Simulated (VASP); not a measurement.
A cell of HgS (zinc blende) near equilibrium:

```yaml
crystal:
  lattice:
    - [0.00000, 2.94398, 2.94398]
    - [2.94398, 0.00000, 2.94398]
    - [2.94398, 2.94398, 0.00000]
  atoms:
    - { symbol: Hg, position: [0.00000, 0.00000, 0.00000] }
    - { symbol: S, position: [0.25000, 0.25000, 0.25000] }
```

Computed with PBEsol GGA, VASP's PBE PAW potentials (set 64) (plane waves; VASP 6.6.1).

```tsv
run	ΔE (meV/atom)	σxx	σyy	σzz	largest shear component, with its sign (GPa)
as it is	0.0	-0.01	-0.01	-0.01	0.00
after one change	2.0	-1.39	-1.04	-1.04	0.00
```
Stress is in GPa, positive when the cell is compressed.

Problem. Which change was made?
(A) biaxial strain of -0.5 % in the xz plane
(B) uniaxial strain of +2.0 % along x
(C) uniaxial strain of +1.0 % along y
(D) biaxial strain of -3.0 % in the xz plane

Solution. B, uniaxial strain of +2.0 % along x

The compound is HgS in the zinc blende structure, metacinnabar; cinnabar is the stable form.
